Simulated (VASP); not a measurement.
A 62-atom supercell of SiC (zinc blende) holds Si vacancy with a neighbouring C vacancy in charge state +0. It is relaxed twice, once without spin polarisation (moment 0) and once spin-polarised with the total moment held at 2 μB. All values below come from PBE GGA, VASP's PBE PAW potentials (set 64) (plane waves; VASP 6.6.1). Run with PREC = Normal, LREAL = Auto, ISYM = 0, EDIFF = 1E-5, 400 eV cut-off, 1×1×1 Γ-centred mesh, Gaussian smearing of 0.050 eV, potentials Si C.

The supercell is sampled at Γ alone, which is coarse: total energies, pressure and levels can be off, energies of defects by several tenths of an eV.

Which spin state lies lower, and by how much?

The state with 2 μB lies lower, by 0.41 eV. The run without spin polarisation has partly filled levels at the Fermi level, so it is no proper open-shell singlet, and the difference is not the singlet–triplet splitting.

The cell is a supercell with a defect, built from SiC (zinc blende).
